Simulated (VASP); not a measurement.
# PS (P6_3mc) in VASP: notebook

Runs on PS. Level: PBE. Tasks: single point, relaxation of cell and atoms.

All numbers are computed with VASP 6.6.1; they aren't measurements. Logs are shortened: lines on timing, memory, paths and dates and some standing lists are left out, and cuts for length are marked.

## 1. The structure

The structure is hexagonal, space group P6_3mc (No. 186). The conventional cell has a = 4.148 Å, b = 4.148 Å, c = 6.643 Å, α = 90.00°, β = 90.00°, γ = 120.00°. Around P (site symmetry 3m) lie 4 S at 2.52 to 2.54 Å. S (site symmetry 3m) is surrounded by 4 P at 2.52 to 2.54 Å.

The cell was built by a generator and needn't be a form met in nature.

## 2. Single point, PBE

INCAR

```
SYSTEM = PS
ALGO = Fast
EDIFF = 1E-6
ENCUT = 520
GGA = PE
ISIF = 2
ISMEAR = 0
LASPH = .TRUE.
LCHARG = .TRUE.
LELF = .TRUE.
LREAL = .FALSE.
LVHAR = .TRUE.
LWAVE = .FALSE.
NBANDS = 19
NELM = 100
PREC = Accurate
SIGMA = 0.1
```

KPOINTS

```
k-points
0
G
  6 6 4
  0 0 0
```

POSCAR

```
PS
1.0
    4.1480182312      0.0000000000      0.0000000000
   -2.0740091155      3.5922891636      0.0000000000
    0.0000000000      0.0000000000      6.6429081518
P S
2 2
Direct
    0.3333333333      0.6666666667      0.0000000000
    0.6666666667      0.3333333333      0.5000000000
    0.3333333333      0.6666666667      0.3821000000
    0.6666666667      0.3333333333      0.8821000000
```

Potentials or basis: VASP PAW PBE potentials, release 64 (P, S).

Started as:

```sh
> cat potpaw_PBE.64/P/POTCAR potpaw_PBE.64/S/POTCAR > POTCAR
> mpirun -np 1 vasp_std > vasp.out
```

OUTCAR:

```text
SYSTEM = PS
   EDIFF = 1E-6
   ENCUT = 520
   GGA = PE
   ISIF = 2
   ISMEAR = 0
   LASPH = .TRUE.
   LREAL = .FALSE.
   NELM = 100
   PREC = Accurate

 ion  position               nearest neighbor table
   1  0.333  0.667  0.000-   4 2.52   4 2.52   4 2.52   3 2.54
   2  0.667  0.333  0.500-   3 2.52   3 2.52   3 2.52   4 2.54
   3  0.333  0.667  0.382-   2 2.52   2 2.52   2 2.52   1 2.54
   4  0.667  0.333  0.882-   1 2.52   1 2.52   1 2.52   2 2.54

  LATTYP: Found a hexagonal cell.
 ALAT       =     4.1480182312
 C/A-ratio  =     1.6014655147

  Lattice vectors:

 A1 = (   4.1480182312,   0.0000000000,   0.0000000000)
 A2 = (  -2.0740091155,   3.5922891636,   0.0000000000)
 A3 = (   0.0000000000,   0.0000000000,   6.6429081518)

Analysis of symmetry for initial positions (statically):
=====================================================================
 Subroutine PRICEL returns:
 Original cell was already a primitive cell.

 Routine SETGRP: Setting up the symmetry group for a
 hexagonal supercell.

 Subroutine GETGRP returns: Found 12 space group operations
 (whereof  6 operations were pure point group operations)
 out of a pool of 24 trial point group operations.

The static configuration has the point symmetry C_3v.
 The point group associated with its full space group is C_6v.

Analysis of symmetry for dynamics (positions and initial velocities):
=====================================================================
 Subroutine PRICEL returns:
 Original cell was already a primitive cell.

 Routine SETGRP: Setting up the symmetry group for a
 hexagonal supercell.

 Subroutine GETGRP returns: Found 12 space group operations
 (whereof  6 operations were pure point group operations)
 out of a pool of 24 trial point group operations.

The dynamic configuration has the point symmetry C_3v.
 The point group associated with its full space group is C_6v.

 Subroutine INISYM returns: Found 12 space group operations
 (whereof  6 operations are pure point group operations),
 and found     1 'primitive' translations

----------------------------------------------------------------------------------------

                                     Primitive cell

  volume of cell :      98.9852

  direct lattice vectors                    reciprocal lattice vectors
     4.148018231  0.000000000  0.000000000     0.241078979  0.139187013  0.000000000
    -2.074009116  3.592289164  0.000000000     0.000000000  0.278374027  0.000000000
     0.000000000  0.000000000  6.642908152     0.000000000  0.000000000  0.150536478

  length of vectors
     4.148018231  4.148018231  6.642908152     0.278374027  0.278374027  0.150536478

  position of ions in fractional coordinates (direct lattice)
     0.333333333  0.666666667  0.000000000
     0.666666667  0.333333333  0.500000000
     0.333333333  0.666666667  0.382100000
     0.666666667  0.333333333  0.882100000

  ion indices of the primitive-cell ions
   primitive index   ion index
                 1           1
                 2           2
                 3           3
                 4           4

----------------------------------------------------------------------------------------

 KPOINTS: k-points

Automatic generation of k-mesh.
 Grid dimensions read from file:
 generate k-points for:    6    6    4

 Generating k-lattice:

  Cartesian coordinates                     Fractional coordinates (reciprocal lattice)
     0.040179830  0.023197836  0.000000000     0.166666667  0.000000000  0.000000000
     0.000000000  0.046395671  0.000000000     0.000000000  0.166666667  0.000000000
     0.000000000  0.000000000  0.037634120     0.000000000  0.000000000  0.250000000

  Length of vectors
     0.046395671  0.046395671  0.037634120

  Shift w.r.t. Gamma in fractional coordinates (k-lattice)
     0.000000000  0.000000000  0.000000000

 Subroutine IBZKPT returns following result:
 ===========================================

 Found     21 irreducible k-points:

 Following reciprocal coordinates:
            Coordinates               Weight
[... 51 lines left out ...]
      5      -2.0506      2.00000
      6      -1.6936      2.00000
[... 11 lines left out ...]
     18       9.5746      0.00000
     19      10.2490      0.00000

 k-point     7 :       0.3333    0.3333    0.0000
  band No.  band energies     occupation
      1      -9.7575      2.00000
      2      -9.7575      2.00000
      3      -6.6026      2.00000
      4      -6.6026      2.00000
      5      -2.2998      2.00000
      6      -1.3626      2.00000
[... 11 lines left out ...]
     18       9.3694      0.00000
     19       9.3698      0.00000

 k-point     8 :       0.0000    0.0000    0.2500
  band No.  band energies     occupation
      1     -11.0747      2.00000
      2     -10.3103      2.00000
      3      -5.7133      2.00000
      4      -3.6339      2.00000
      5      -0.4549      2.00000
      6      -0.4549      2.00000
[... 190 lines left out ...]
 k-point    17 :       0.3333   -0.0000    0.5000
  band No.  band energies     occupation
      1     -10.1524      2.00000
      2     -10.1524      2.00000
      3      -6.0487      2.00000
      4      -6.0487      2.00000
      5      -1.0029      2.00000
      6      -1.0029      2.00000
[... 11 lines left out ...]
     18      10.0473      0.00000
     19      11.4059      0.00000

 k-point    18 :       0.5000   -0.0000    0.5000
  band No.  band energies     occupation
      1      -9.8793      2.00000
      2      -9.8793      2.00000
      3      -6.5527      2.00000
      4      -6.5527      2.00000
      5      -0.9903      2.00000
      6      -0.9903      2.00000
[... 11 lines left out ...]
     18      10.3384      0.00000
     19      11.7370      0.00000

 k-point    19 :       0.1667    0.1667    0.5000
  band No.  band energies     occupation
      1     -10.2699      2.00000
      2     -10.2699      2.00000
      3      -5.7988      2.00000
      4      -5.7988      2.00000
      5      -0.9846      2.00000
      6      -0.9846      2.00000
[... 11 lines left out ...]
     18      10.3038      0.00000
     19      10.8698      0.00000

 k-point    20 :       0.3333    0.1667    0.5000
  band No.  band energies     occupation
      1      -9.8859      2.00000
      2      -9.8859      2.00000
      3      -6.5077      2.00000
      4      -6.5077      2.00000
      5      -1.4779      2.00000
      6      -1.4779      2.00000
[... 11 lines left out ...]
     18      10.0388      0.00000
     19      11.4804      0.00000

 k-point    21 :       0.3333    0.3333    0.5000
  band No.  band energies     occupation
      1      -9.7309      2.00000
      2      -9.7309      2.00000
      3      -6.7323      2.00000
      4      -6.7323      2.00000
      5      -1.8502      2.00000
      6      -1.8502      2.00000
[... 11 lines left out ...]
     18       9.3073      0.00000
     19      11.7589      0.00000

------------------------ aborting loop because EDIFF is reached ----------------------------------------

  FORCE on cell =-STRESS in cart. coord.  units (eV):
  Direction    XX          YY          ZZ          XY          YZ          ZX
  --------------------------------------------------------------------------------------
  -------------------------------------------------------------------------------------
  Total       -2.0813589     -2.0813589     -1.5320063     -0.0000000      0.0000000      0.0000000
  in kB      -33.6889409    -33.6889409    -24.7971023     -0.0000000      0.0000000      0.0000000
  external PRESSURE =     -30.7249947 kB  Pullay stress =       0.0000000 kB

 VOLUME and BASIS-vectors are now :
 -----------------------------------------------------------------------------
  energy-cutoff  :      520.00
  volume of cell :       98.99
      direct lattice vectors                 reciprocal lattice vectors
     4.148018231  0.000000000  0.000000000     0.241078979  0.139187013  0.000000000
    -2.074009116  3.592289164  0.000000000     0.000000000  0.278374027  0.000000000
     0.000000000  0.000000000  6.642908152     0.000000000  0.000000000  0.150536478

 POSITION                                       TOTAL-FORCE (eV/Angst)
 -----------------------------------------------------------------------------------
     -0.00000      2.39486      0.00000         0.000000      0.000000     -0.769946
      2.07401      1.19743      3.32145        -0.000000     -0.000000     -0.769946
     -0.00000      2.39486      2.53826        -0.000000      0.000000      0.769946
      2.07401      1.19743      5.85971         0.000000     -0.000000      0.769946
 -----------------------------------------------------------------------------------
    total drift:                               -0.000000      0.000000      0.000071

  FREE ENERGIE OF THE ION-ELECTRON SYSTEM (eV)
  ---------------------------------------------------
  free  energy   TOTEN  =       -15.5635198289 eV

  energy  without entropy=      -15.5332123419  energy(sigma->0) =      -15.54836609
```

Wall time 16 s (1 thread of Intel Xeon 6975P-C (Granite Rapids), shared host); peak memory 0.21 GiB.

Results:

```
Free energy            : -15.5635 eV
Pressure               : -3.1 GPa
Largest force          : 0.770 eV/Å
Band gap on the k mesh : none (metal or under the smearing width)
```

Forces in eV/Å, atoms in the order of the input:
```
P    0.000  0.000 -0.770
P    0.000  0.000 -0.770
S    0.000  0.000  0.770
S    0.000  0.000  0.770
```

## 3. Single point, PBE

This run uses another cell than the first one, of 27.83 Å³/atom, 1.125 times its volume.

INCAR

```
SYSTEM = PS
ALGO     = Normal         ! electronic algorithm
EDIFF    = 1E-6           ! SCF threshold, eV
ENCUT    = 520            ! plane-wave cutoff, eV
GGA      = PE             ! functional
ISIF     = 2              ! what is computed and relaxed
ISMEAR   = 0              ! smearing method
LASPH    = .TRUE.         ! aspherical terms in the spheres
LCHARG   = .FALSE.        ! write CHGCAR
LREAL    = .FALSE.        ! projectors in reciprocal space
LWAVE    = .FALSE.        ! write WAVECAR
NBANDS   = 19             ! bands
NELM     = 100            ! most SCF steps
PREC     = Accurate       ! precision mode
SIGMA    = 0.1            ! smearing width, eV
```

KPOINTS is that of step 2.

POSCAR

```
PS
1.0
    4.5180301934     -0.0000000001      0.0000000000
   -2.2590150966      3.9127289225      0.0000000000
    0.0000000000      0.0000000000      6.2970576636
P S
2 2
Direct
    0.3333333333      0.6666666667     -0.1540879676
    0.6666666667      0.3333333333      0.3459120324
    0.3333333333      0.6666666667      0.5361879676
    0.6666666667      0.3333333333      1.0361879676
```

Potentials or basis: VASP PAW PBE potentials, release 64 (P, S).

Started as:

```sh
> cat potpaw_PBE.64/P/POTCAR potpaw_PBE.64/S/POTCAR > POTCAR
> mpirun -np 1 vasp_std > vasp.out
```

It took 19 s on 1 thread of Intel Xeon 6975P-C (Granite Rapids), shared host; peak memory 0.23 GiB.

It converged, with:

```yaml
Free_energy: -17.3544 eV
Pressure: -0.3 GPa
Largest_force: 0.172 eV/Å
Band_gap_on_the_k_mesh: none (metal or under the smearing width)
```

Forces in eV/Å, atoms in the order of the input:
```
P    0.000  0.000 -0.172
P    0.000  0.000 -0.172
S    0.000  0.000  0.172
S    0.000  0.000  0.172
```

Stress tensor (GPa, compression positive):
```
 0.06  0.00  0.00
 0.00  0.06  0.00
 0.00  0.00 -0.95
```

Levels at points of the mesh, in eV from the Fermi level:
```csv
k point,band 9,band 10,band 11,band 12,band 13,band 14
"(0.00, 0.00, 0.00)",-2.65,-2.65,-0.72,-0.72,1.98,1.98
"(0.50, 0.00, 0.00)",-2.13,-1.65,-0.95,-0.44,2.08,3.26
"(0.00, 0.00, 0.50)",-3.16,-3.16,0.63,0.63,0.63,0.63
"(0.50, 0.00, 0.50)",-3.00,-3.00,1.12,1.12,1.28,1.28
```

## 4. Relaxation of cell and atoms, PBE

INCAR

```
SYSTEM = PS
PREC     = Accurate       ! precision mode
ENCUT    = 600            ! plane-wave cutoff, eV
EDIFF    = 1E-6           ! SCF threshold, eV
ISMEAR   = 0              ! smearing method
SIGMA    = 0.1            ! smearing width, eV
LREAL    = .False.        ! projectors in reciprocal space
LASPH    = .True.         ! aspherical terms in the spheres
NELM     = 100            ! most SCF steps
ALGO     = Normal         ! electronic algorithm
ISIF     = 3              ! what is computed and relaxed
LWAVE    = .False.        ! write WAVECAR
LCHARG   = .False.        ! write CHGCAR
GGA      = PE             ! functional
IBRION   = 2              ! ionic algorithm
NSW      = 90             ! ionic steps
EDIFFG   = -0.04          ! ionic threshold
```

KPOINTS

```
regular mesh
0
Gamma
  6 6 4
  0 0 0
```

POSCAR

```
PS
1.0
    4.1480182312      0.0000000000      0.0000000000
   -2.0740091155      3.5922891636      0.0000000000
    0.0000000000      0.0000000000      6.6429081518
P S
2 2
Direct
    0.3333333333      0.6666666667      0.0000000000
    0.6666666667      0.3333333333      0.5000000000
    0.3333333333      0.6666666667      0.3821000000
    0.6666666667      0.3333333333      0.8821000000
```

Started as:

```sh
> cat potpaw_PBE.64/P/POTCAR potpaw_PBE.64/S/POTCAR > POTCAR
> mpirun -np 1 vasp_std > vasp.out
```

Run time: 3.7 min. Hardware: 1 thread of Intel Xeon 6975P-C (Granite Rapids), shared host; peak memory 0.27 GiB.

It converged, with:

| Item | Value |
| --- | --- |
| Free energy | -16.3549 eV |
| Relaxed volume | 25.22 Å³/atom |
| Relaxed cell | a = 4.007 Å, b = 4.007 Å, c = 7.253 Å, α = 90.00°, β = 90.00°, γ = 120.00° |
| Space group after relaxing (to 0.05 Å) | P6_3mc (No. 186) |
| Energy gained by relaxing | 197.7 meV/atom |
| Ionic steps | 21 |
| Pressure after relaxing | 0.0 GPa |
| Largest force after relaxing | 0.032 eV/Å |
| Band gap on the k mesh | none (metal or under the smearing width) |

Forces on the atoms (eV/Å):
```
P    0.000  0.000  0.032
P    0.000  0.000  0.032
S    0.000  0.000 -0.032
S    0.000  0.000 -0.032
```

Stress tensor (GPa, compression positive):
```
-0.10  0.00  0.00
 0.00 -0.10  0.00
 0.00  0.00  0.23
```

Step by step:
| step | energy change (eV) | largest force (eV/Å) | pressure (GPa) | volume (Å³) |
| --- | --- | --- | --- | --- |
| 1 | 0.0000 | 0.7695 | -3.05 | 98.99 |
| 2 | -0.2118 | 1.0395 | -0.23 | 92.39 |
| 3 | -0.3000 | 0.8980 | 5.21 | 84.16 |
| 4 | -0.3079 | 0.9636 | 3.80 | 85.94 |
| 5 | -0.4207 | 0.7840 | 4.55 | 85.36 |
| 6 | -0.4966 | 0.0191 | 7.63 | 83.59 |
| 7 | -0.5289 | 0.1992 | 6.45 | 84.18 |
| 8 | -0.6866 | 0.0892 | 2.88 | 89.02 |
| 9 | -0.7364 | 0.0895 | -0.95 | 95.74 |
| 10 | -0.7393 | 0.0955 | -0.27 | 94.41 |
| 11 | -0.7462 | 0.0869 | -0.14 | 94.68 |
| 12 | -0.7594 | 0.0220 | 0.32 | 95.48 |
| 13 | -0.7759 | 0.0394 | 1.34 | 97.00 |
| 14 | -0.7790 | 0.0550 | 1.17 | 97.74 |
| 15 | -0.7821 | 0.0798 | 0.84 | 99.32 |
| 16 | -0.7848 | 0.0733 | 0.57 | 99.61 |
| 17 | -0.7865 | 0.0512 | -0.21 | 100.47 |
| 18 | -0.7870 | 0.0587 | 0.03 | 100.20 |
| 19 | -0.7875 | 0.0565 | 0.03 | 100.27 |
| 20 | -0.7888 | 0.0493 | 0.02 | 100.47 |
| 21 | -0.7909 | 0.0320 | 0.01 | 100.88 |

Final structure:
```
P S
1.0
     4.00731    0.00000    0.00000
    -2.00366    3.47043    0.00000
     0.00000    0.00000    7.25348
P S
2 2
Direct
  0.33333 0.66667 0.95454
  0.66667 0.33333 0.45454
  0.33333 0.66667 0.42756
  0.66667 0.33333 0.92756
```

Levels at points of the mesh, in eV from the Fermi level:
| k point | band 8 | band 9 | band 10 | band 11 | band 12 | band 13 | band 14 | band 15 |
| --- | --- | --- | --- | --- | --- | --- | --- | --- |
| (0.00, 0.00, 0.00) | -4.80 | -4.80 | -2.87 | 0.46 | 0.46 | 0.79 | 0.79 | 1.01 |
| (0.50, 0.00, 0.00) | -2.68 | -2.46 | -2.25 | -0.77 | 0.27 | 3.74 | 3.87 | 4.33 |
| (0.00, 0.00, 0.50) | -4.90 | -4.14 | -4.14 | 0.62 | 0.62 | 0.62 | 0.62 | 1.78 |
| (0.50, 0.00, 0.50) | -3.22 | -2.24 | -2.24 | -0.80 | -0.80 | 3.84 | 3.84 | 4.57 |

Caveat: this functional lacks dispersion, which binds the layers, so the pressure and a relaxed spacing across them are unreliable.

## 5. Single point, PBE

This run uses another cell than the first one, of 28.04 Å³/atom, 1.133 times its volume.

INCAR

```
SYSTEM = PS
PREC = Accurate ; ENCUT = 520
EDIFF = 1E-6 ; ISMEAR = 0
SIGMA = 0.1 ; LREAL = .False.
LASPH = .True. ; NELM = 100
ALGO = Fast ; ISIF = 2
LWAVE = .False. ; LCHARG = .True.
GGA = PE ; LELF = .True.
LVHAR = .True. ; NBANDS = 19
```

KPOINTS

```
regular mesh
0
Gamma
  12 12 8
  0 0 0
```

POSCAR

```
PS
1.0
    4.5788088610      0.0000000000      0.0000000000
   -2.2894044305      3.9653647927      0.0000000000
    0.0000000000      0.0000000000      6.1772316779
P S
2 2
Direct
    0.3333333333      0.6666666667      0.8493652020
    0.6666666667      0.3333333333      0.3493652020
    0.3333333333      0.6666666667      0.5327347980
    0.6666666667      0.3333333333      0.0327347980
```

Started as:

```sh
> cat potpaw_PBE.64/P/POTCAR potpaw_PBE.64/S/POTCAR > POTCAR
> mpirun -np 1 vasp_std > vasp.out
```

Run time: 75 s. Hardware: 1 thread of Intel Xeon 6975P-C (Granite Rapids), shared host; peak memory 0.34 GiB.

Results (log left out):

```
Free energy            : -17.3533 eV
Pressure               : -0.3 GPa
Largest force          : 0.136 eV/Å
Band gap on the k mesh : none (metal or under the smearing width)
```

Forces in eV/Å, atoms in the order of the input:
```
P    0.000  0.000 -0.136
P    0.000  0.000 -0.136
S    0.000  0.000  0.136
S    0.000  0.000  0.136
```

Stress tensor (GPa, compression positive):
```
 0.00  0.00  0.00
 0.00  0.00  0.00
 0.00  0.00 -0.81
```

Levels at points of the mesh, in eV from the Fermi level:
```
           k point  band 7  band 8  band 9  band 10  band 11  band 12  band 13  band 14  band 15  band 16
(0.00, 0.00, 0.00)   -4.37   -3.26   -2.81    -2.81    -0.92    -0.92     1.80     1.80     3.84     4.86
(0.50, 0.00, 0.00)   -4.88   -2.78   -2.37    -1.77    -1.09    -0.55     1.96     3.09     4.41     4.64
(0.00, 0.00, 0.50)   -3.79   -3.79   -3.35    -3.35     0.44     0.44     0.44     0.44     2.65     2.65
(0.50, 0.00, 0.50)   -4.18   -4.18   -3.11    -3.11     0.93     0.93     1.15     1.15     3.58     3.58
```

## 6. Overview

```csv
task,cell,k mesh,cutoff (eV),gap on the mesh (eV),pressure (GPa),largest force (eV/Å)
single point,"P6_3mc, 24.75 Å³/atom",6 × 6 × 4,520,none,-3.1,0.77
single point,"P6_3mc, 27.83 Å³/atom",6 × 6 × 4,520,none,-0.3,0.17
relaxation of cell and atoms,relaxed,6 × 6 × 4,600,none,0.0,0.03
single point,"P6_3mc, 28.04 Å³/atom",12 × 12 × 8,520,none,-0.3,0.14
```

Alike in all rows: level PBE; potentials or basis VASP PAW PBE potentials, release 64 (P, S); no spin polarisation; smearing gaussian 0.1 eV.

Every run on the cell as given and a fine mesh finds a metal.

Caveats: this functional lacks dispersion, which binds the layers, so the pressure and a relaxed spacing across them are unreliable (some runs).

Absolute energies hang on the potentials; compare differences alone.
